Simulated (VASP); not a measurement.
Here is the system:

```yaml
crystal:
  lattice:
    - [4.44442, 0.00000, 0.00000]
    - [0.00000, 4.44442, 0.00000]
    - [0.00000, 0.00000, 2.89575]
  atoms:
    - { symbol: Mn, position: [0.00000, 0.00000, 0.00000] }
    - { symbol: Mn, position: [0.50000, 0.50000, 0.50000] }
    - { symbol: O, position: [0.30492, 0.30492, 0.00000] }
    - { symbol: O, position: [0.69508, 0.69508, 0.00000] }
    - { symbol: O, position: [0.19508, 0.80492, 0.50000] }
    - { symbol: O, position: [0.80492, 0.19508, 0.50000] }
```

Method: PBE GGA, VASP's PBE PAW potentials (set 64) (plane waves; VASP 6.6.1). Numerical set-up: 400 eV cut-off, 5×5×7 Γ-centred mesh, Gaussian smearing of 0.27 eV, potentials Mn_pv O.

At this cut-off the stress carries a Pulay error, which pulls relaxed volumes low. The run has a spin-polarised start. It ended ferromagnetic. Other spin orders were not tried in this run.

Task: Give the force on each atom (eV/Å).

Result: 
| atom | Fx | Fy | Fz |
|---|---|---|---|
| Mn1 | 0.000 | 0.000 | 0.000 |
| Mn2 | 0.000 | 0.000 | 0.000 |
| O3 | 0.065 | 0.065 | 0.000 |
| O4 | -0.065 | -0.065 | 0.000 |
| O5 | -0.065 | 0.065 | 0.000 |
| O6 | 0.065 | -0.065 | 0.000 |

Task: Give the stress tensor in GPa (positive for a compressed cell).

Result: 
```
-7.12   0.00   0.00
 0.00  -7.12   0.00
 0.00   0.00  -8.80
```
The pressure is its mean diagonal, -7.68 GPa.

The structure comes from a computed database's MnO2 entry; how it stands against other phases isn't given here. The cell was not relaxed at this level. The k-mesh is coarse (spacing up to 0.31 per Å, 2π included), so the numbers may not be converged in it.
